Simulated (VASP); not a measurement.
# CoCl2 (P1) in VASP: single point with r2SCAN

Aim: the single point of CoCl2 with r2SCAN.

All numbers are computed with VASP 6.6.1; they aren't measurements. Logs are shortened: lines on timing, memory, paths and dates and some standing lists are left out, and cuts for length are marked.

### 1 The cell of the first run

The typed cell holds 6 atoms: a = 5.810 Å, b = 5.810 Å, c = 3.976 Å, α = 90.00°, β = 90.00°, γ = 90.00°.

### 2 Single point, r2SCAN, collinear spin, antiferromagnetic start

The input, POSCAR:

```
CoCl2
1.0
    5.8098300000      0.0000000000      0.0000000000
    0.0000000000      5.8098300000      0.0000000000
    0.0000000000      0.0000000000      3.9757700000
Co Cl
2 4
Direct
    0.0039870000      0.9985700000      0.0052120000
    0.4914220000      0.4970540000      0.5061780000
    0.2955640000      0.3031800000      0.9963610000
    0.6977040000      0.6922790000      0.0038110000
    0.7985010000      0.1953870000      0.5015830000
    0.1900930000      0.8010810000      0.4924690000
```

The input, INCAR.step1:

```
PREC = Accurate
ENCUT = 660
ISMEAR = -1
SIGMA = 0.1
LREAL = False
LASPH = True
NELM = 200
ISPIN = 2
MAGMOM = 1.08 -1.08 0 0 0 0
LMAXMIX = 4
NBANDS = 36
GGA = PE
ALGO = Normal
EDIFF = 1E-5
LWAVE = True
LCHARG = False
GGA_COMPAT = False
```

The input, INCAR.step2:

```
PREC = Accurate
ENCUT = 660
EDIFF = 1E-6
ISMEAR = -1
SIGMA = 0.1
LREAL = False
LASPH = True
NELM = 200
ALGO = Normal
ISIF = 2
LWAVE = False
LCHARG = False
ISPIN = 2
MAGMOM = 1.08 -1.08 0 0 0 0
LORBIT = 11
LMAXMIX = 4
METAGGA = R2SCAN
LMIXTAU = True
NBANDS = 36
ISTART = 1
GGA_COMPAT = False
```

The input, KPOINTS:

```
Automatic mesh
0
Gamma
  1 1 3
```

Potentials or basis: VASP PAW PBE potentials, release 64 (Co, Cl).

The run is started by

```sh
cat potpaw_PBE.64/Co/POTCAR potpaw_PBE.64/Cl/POTCAR > POTCAR
cp INCAR.step1 INCAR
mpirun -np 1 vasp_std > vasp.out
cp INCAR.step2 INCAR
mpirun -np 1 vasp_std > vasp.out
```

OUTCAR:

```text
PREC = Accurate
   ENCUT = 660
   EDIFF = 1E-6
   ISMEAR = -1
   LREAL = False
   LASPH = True
   NELM = 200
   ISIF = 2
   ISPIN = 2
   LORBIT = 11
   METAGGA = R2SCAN
   ISTART = 1

 ion  position               nearest neighbor table
   1  0.004  0.999  0.005-   3 2.45   6 2.50   4 2.52   5 2.57   6 2.58   5 2.60
   2  0.491  0.497  0.506-   6 2.49   5 2.50   3 2.52   4 2.58   3 2.58   4 2.59
   3  0.296  0.303  0.996-   1 2.45   2 2.52   2 2.58
   4  0.698  0.692  0.004-   1 2.52   2 2.58   2 2.59
   5  0.799  0.195  0.502-   2 2.50   1 2.57   1 2.60
   6  0.190  0.801  0.492-   2 2.49   1 2.50   1 2.58

  LATTYP: Found a simple tetragonal cell.
 ALAT       =     5.8098300000
 C/A-ratio  =     0.6843177855

  Lattice vectors:

 A1 = (   5.8098300000,   0.0000000000,   0.0000000000)
 A2 = (   0.0000000000,   5.8098300000,   0.0000000000)
 A3 = (   0.0000000000,   0.0000000000,   3.9757700000)

Analysis of symmetry for initial positions (statically):
=====================================================================
 Subroutine PRICEL returns:
 Original cell was already a primitive cell.

 Routine SETGRP: Setting up the symmetry group for a
 simple tetragonal supercell.

 Subroutine GETGRP returns: Found  1 space group operations
 (whereof  1 operations were pure point group operations)
 out of a pool of 16 trial point group operations.

The static configuration has the point symmetry C_1 .

Analysis of symmetry for dynamics (positions and initial velocities):
=====================================================================
 Subroutine PRICEL returns:
 Original cell was already a primitive cell.

 Routine SETGRP: Setting up the symmetry group for a
 simple tetragonal supercell.

 Subroutine GETGRP returns: Found  1 space group operations
 (whereof  1 operations were pure point group operations)
 out of a pool of 16 trial point group operations.

The dynamic configuration has the point symmetry C_1 .

Analysis of structural, dynamic, and magnetic symmetry:
=====================================================================
 Subroutine PRICEL returns:
 Original cell was already a primitive cell.

 Routine SETGRP: Setting up the symmetry group for a
 simple tetragonal supercell.

 Subroutine GETGRP returns: Found  1 space group operations
 (whereof  1 operations were pure point group operations)
 out of a pool of 16 trial point group operations.

The overall configuration has the point symmetry C_1 .

 Subroutine INISYM returns: Found  1 space group operations
 (whereof  1 operations are pure point group operations),
 and found     1 'primitive' translations

----------------------------------------------------------------------------------------

                                     Primitive cell

  volume of cell :     134.1986

  direct lattice vectors                    reciprocal lattice vectors
     5.809830000  0.000000000  0.000000000     0.172122076  0.000000000  0.000000000
     0.000000000  5.809830000  0.000000000     0.000000000  0.172122076  0.000000000
     0.000000000  0.000000000  3.975770000     0.000000000  0.000000000  0.251523604

  length of vectors
     5.809830000  5.809830000  3.975770000     0.172122076  0.172122076  0.251523604

  position of ions in fractional coordinates (direct lattice)
     0.003987000  0.998570000  0.005212000
     0.491422000  0.497054000  0.506178000
     0.295564000  0.303180000  0.996361000
     0.697704000  0.692279000  0.003811000
     0.798501000  0.195387000  0.501583000
     0.190093000  0.801081000  0.492469000

  ion indices of the primitive-cell ions
   primitive index   ion index
                 1           1
                 2           2
                 3           3
                 4           4
                 5           5
                 6           6

----------------------------------------------------------------------------------------

 KPOINTS: Automatic mesh

Automatic generation of k-mesh.
 Grid dimensions read from file:
 generate k-points for:    1    1    3

 Generating k-lattice:

  Cartesian coordinates                     Fractional coordinates (reciprocal lattice)
     0.172122076  0.000000000  0.000000000     1.000000000  0.000000000  0.000000000
     0.000000000  0.172122076  0.000000000     0.000000000  1.000000000  0.000000000
     0.000000000  0.000000000  0.083841201     0.000000000  0.000000000  0.333333333

  Length of vectors
     0.172122076  0.172122076  0.083841201

  Shift w.r.t. Gamma in fractional coordinates (k-lattice)
     0.000000000  0.000000000  0.000000000

 Subroutine IBZKPT returns following result:
 ===========================================

 Found      2 irreducible k-points:

 Following reciprocal coordinates:
            Coordinates               Weight
  0.000000  0.000000  0.000000      1.000000
  0.000000  0.000000  0.333333      2.000000
   k-points           NKPTS =      2   k-points in BZ     NKDIM =      2   number of bands    NBANDS=     36
   number of dos      NEDOS =    301   number of ions     NIONS =      6
   total plane-waves  NPLWV =  90000
   dimension x,y,z NGX =    50 NGY =   50 NGZ =   36
   dimension x,y,z NGXF=   100 NGYF=  100 NGZF=   72
   ions per type =               2   4
   NGX,Y,Z   is equivalent  to a cutoff of  14.31, 14.31, 15.05 a.u.
   NGXF,Y,Z  is equivalent  to a cutoff of  28.61, 28.61, 30.11 a.u.
 SYSTEM =  unknown system
   PREC   = accura    normal or accurate (medium, high low for compatibility)
   ISTART =      1    job   : 0-new  1-cont  2-samecut
   ICHARG =      0    charge: 1-file 2-atom 10-const
   ISPIN  =      2    spin polarized calculation?
   LNONCOLLINEAR =      F non collinear calculations
   LSORBIT =      F    spin-orbit coupling
   LASPH  =      T    aspherical Exc in radial PAW
   ENCUT  =  660.0 eV  48.51 Ry    6.96 a.u.  12.17 12.17  8.33*2*pi/ulx,y,z
   NELM   =    200;   NELMIN=  2; NELMDL=  0     # of ELM steps
   EDIFF  = 0.1E-05   stopping-criterion for ELM
   LREAL  =      F    real-space projection
   EDIFFG = 0.1E-04   stopping-criterion for IOM
   NSW    =      0    number of steps for IOM
   IBRION =     -1    ionic relax: 0-MD 1-quasi-New 2-CG
   NFREE  =      0    steps in history (QN), initial steepest desc. (CG)
   ISIF   =      2    stress and relaxation
   ISYM   =      2    0-nonsym 1-usesym 2-fastsym
   POTIM  = 0.5000    time-step for ionic-motion
   TEBEG  =    0.0;   TEEND  =   0.0 temperature during run
   PSTRESS=    0.0 pullay stress
   NELECT =      46.0000    total number of electrons
   NUPDOWN=      -1.0000    fix difference up-down
   EMIN   =  10.00;   EMAX   =-10.00  energy-range for DOS
   EFERMI =   0.00;   METHOD = LEGACY
   ISMEAR =    -1;   SIGMA  =   0.10  broadening in eV -4-tet -1-fermi 0-gaus
   EFERMI_NEDOS =   21; number of points for ismear=-14 and -15
   IALGO  =     38    algorithm
   IMIX   =      4    mixing-type and parameters
     AMIX     =   0.40;   BMIX     =  1.00
     AMIX_MAG =   1.60;   BMIX_MAG =  1.00
  volume/ion in A,a.u.               =      22.37       150.94
  Fermi-wavevector in a.u.,A,eV,Ry     =   1.145719  2.165095 17.859984  1.312672
  Thomas-Fermi vector in A             =   2.282406
   LORBIT       =     11    0 simple, 1 ext, 2 COOP (PROOUT), +10 PAW based schemes
   METAGGA = R2SCAN    functional components
   LHFCALC =     F    Hartree Fock is set to
   AEXX    =    0.0000 exact exchange contribution
   IVDW    =     0    specifies the selected vdW correction
   LEPSILON=     F    determine dielectric tensor
   LRPA    =     F    only Hartree local field effects (RPA)
 spin polarized calculation
  energy-cutoff  :      660.00
  volume of cell :      134.20
 maximum number of plane-waves:      5161
 NGX is ok and might be reduce to    50
   NGX = 25   NGY = 25   NGZ = 17

 number of electron      46.0000001 magnetization      -0.0000342

 number of electron      46.0000001 magnetization       0.0000338

 Free energy of the ion-electron system (eV)
  ---------------------------------------------------
  ext. energy  EPLUGINS =         0.00000000
  ---------------------------------------------------
  free energy    TOTEN  =       -56.01756811 eV

  energy without entropy =      -56.01718818  energy(sigma->0) =      -56.01737815

 E-fermi :   2.1692     XC(G=0):  -9.5286

 val. band max:        1.2634774604   @ k =   0.0000   0.0000   0.0000
 cond. band min:       3.0742686334   @ k =   0.0000   0.0000   0.3333
 fundamental gap:      1.8107911730
 Fermi energy:         2.1692066399

 spin component 1

 k-point     1 :       0.0000    0.0000    0.0000
  band No.  band energies     occupation
      1     -13.8711      1.00000
      2     -13.0713      1.00000
      3     -12.9697      1.00000
      4     -12.8125      1.00000
      5      -3.9189      1.00000
      6      -2.9935      1.00000
[... 27 lines left out ...]
     34      12.7609      0.00000
     35      12.8603      0.00000

 k-point     2 :       0.0000    0.0000    0.3333
  band No.  band energies     occupation
      1     -13.5576      1.00000
      2     -13.1199      1.00000
      3     -12.9296      1.00000
      4     -12.8375      1.00000
      5      -3.4414      1.00000
      6      -2.9949      1.00000
[... 27 lines left out ...]
     34      11.8817      0.00000
     35      12.0789      0.00000
 Fermi energy:         2.1692066399

 spin component 2

 k-point     1 :       0.0000    0.0000    0.0000
  band No.  band energies     occupation
      1     -13.8695      1.00000
      2     -13.0733      1.00000
      3     -12.9578      1.00000
      4     -12.8192      1.00000
      5      -3.9154      1.00000
      6      -2.9933      1.00000
[... 27 lines left out ...]
     34      12.7584      0.00000
     35      12.9261      0.00000

 k-point     2 :       0.0000    0.0000    0.3333
  band No.  band energies     occupation
      1     -13.5563      1.00000
      2     -13.1159      1.00000
      3     -12.9241      1.00000
      4     -12.8434      1.00000
      5      -3.4351      1.00000
      6      -2.9940      1.00000
[... 27 lines left out ...]
     34      11.8499      0.00000
     35      12.0719      0.00000
 [bands above 35 left out]

------------------------ aborting loop because EDIFF is reached ----------------------------------------

  FORCE on cell =-STRESS in cart. coord.  units (eV):
  Direction    XX          YY          ZZ          XY          YZ          ZX
  --------------------------------------------------------------------------------------
  -------------------------------------------------------------------------------------
  Total       -4.1996652     -4.1278820     -7.9931020     -0.0106619      0.0737293      0.0035214
  in kB      -50.1391708    -49.2821626    -95.4284430     -0.1272911      0.8802429      0.0420413
  external PRESSURE =     -64.9499255 kB  Pullay stress =       0.0000000 kB

 VOLUME and BASIS-vectors are now :
 -----------------------------------------------------------------------------
  energy-cutoff  :      660.00
  volume of cell :      134.20
      direct lattice vectors                 reciprocal lattice vectors
     5.809830000  0.000000000  0.000000000     0.172122076  0.000000000  0.000000000
     0.000000000  5.809830000  0.000000000     0.000000000  0.172122076  0.000000000
     0.000000000  0.000000000  3.975770000     0.000000000  0.000000000  0.251523604

 POSITION                                       TOTAL-FORCE (eV/Angst)
 -----------------------------------------------------------------------------------
      0.02316      5.80152      0.02072        -0.227484     -0.003075     -0.104771
      2.85508      2.88780      2.01245         0.188472      0.034787     -0.089442
      1.71718      1.76142      3.96130         0.071475      0.035322      0.050840
      4.05354      4.02202      0.01515        -0.136430     -0.034867     -0.014781
      4.63916      1.13517      1.99418         0.011250     -0.035989      0.036429
      1.10441      4.65414      1.95794         0.092716      0.003822      0.121725
 -----------------------------------------------------------------------------------
    total drift:                               -0.003046      0.006280      0.007857

  FREE ENERGIE OF THE ION-ELECTRON SYSTEM (eV)
  ---------------------------------------------------
  free  energy   TOTEN  =       -56.0175681109 eV

  energy  without entropy=      -56.0171881800  energy(sigma->0) =      -56.01737815

 total charge

# of ion       s       p       d       tot
------------------------------------------
    1        0.237   0.261   6.977   7.476
    2        0.234   0.256   6.974   7.464
    3        1.599   3.552   0.000   5.151
    4        1.599   3.546   0.000   5.145
    5        1.599   3.547   0.000   5.146
    6        1.599   3.552   0.000   5.151
--------------------------------------------------
tot          6.868  14.713  13.951  35.532

 magnetization (x)

# of ion       s       p       d       tot
------------------------------------------
    1        0.021   0.011   2.634   2.665
    2       -0.021  -0.010  -2.637  -2.668
    3       -0.001  -0.030   0.000  -0.031
    4       -0.001  -0.037   0.000  -0.038
    5        0.001   0.033   0.000   0.034
    6        0.002   0.035   0.000   0.037
--------------------------------------------------
tot          0.000   0.002  -0.004  -0.001
```

It took 2.9 min on 1 thread of Intel Xeon Platinum 8259CL at 2.50GHz (Skylake/Cascade Lake), shared host; peak memory 0.4 GiB.

What came out:

- Free energy: -56.0176 eV
- Pressure: -6.5 GPa
- Largest force: 0.250 eV/Å
- Band gap on the k mesh: 1.81 eV (least direct gap 1.84 eV)
- Net moment: 0.00 μB per cell
- Site moments: Co +2.67, -2.67; Cl -0.03, -0.04, +0.03, +0.04 μB
- Valence electrons inside the program's atomic spheres: Co 7.48, 7.46; Cl 5.15, 5.14 (each value once)

Forces on the atoms (eV/Å):
```
Co  -0.227 -0.003 -0.105
Co   0.188  0.035 -0.089
Cl   0.071  0.035  0.051
Cl  -0.136 -0.035 -0.015
Cl   0.011 -0.036  0.036
Cl   0.093  0.004  0.122
```

Stress tensor (GPa, compression positive):
```
-5.01 -0.01  0.00
-0.01 -4.93  0.09
 0.00  0.09 -9.54
```

Caveat: the k points lie up to 1.08 Å⁻¹ apart, too coarse for converged energies, forces and pressures; the PAW data sets were made with another functional, which shifts forces and pressure a little. A k mesh can miss the band edges.
